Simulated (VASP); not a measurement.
Given:

```
CELL_PARAMETERS angstrom
      0.00000     2.85837     2.85837
      2.85837     0.00000     2.85837
      2.85837     2.85837     0.00000
ATOMIC_POSITIONS crystal
  Ba 0.00000 0.00000 0.00000
  F  0.25000 0.25000 0.25000
  F  0.75000 0.75000 0.75000
```

Calculation: PBE GGA, VASP's PBE PAW potentials (set 64) (plane waves; VASP). Settings: 620 eV cut-off, 7×7×7 Γ-centred mesh, Gaussian smearing of 0.050 eV, potentials Ba_sv F.

Energy and stress use the plane-wave basis of the starting cell.

Question: The ions, cell shape and volume at an external pressure of 45.0 GPa are relaxed. Give the cell that the relaxation ends in.

Answer: 
```
CELL_PARAMETERS angstrom
      0.00000     2.79006     2.79006
      2.79006     0.00000     2.79006
      2.79006     2.79006     0.00000
ATOMIC_POSITIONS crystal
  Ba 0.00000 0.00000 0.00000
  F  0.25000 0.25000 0.25000
  F  0.75000 0.75000 0.75000
```
Space group Fm-3m (225), at a tolerance of 0.03 Å.

Question: How do energy and volume change from the first to the last step?

Answer: The energy (σ→0) changes by +251.7 meV/atom and the volume by -7.0 %, in 4 ionic steps.

The compound is BaF2 in the fluorite structure. This run relaxes it under an external pressure of 45 GPa, where this structure is hypothetical: real BaF2 turns to denser phases (cotunnite type, then Ni2In type) at much lower pressure. Symmetry was kept, so distortions that lower it aren't found.
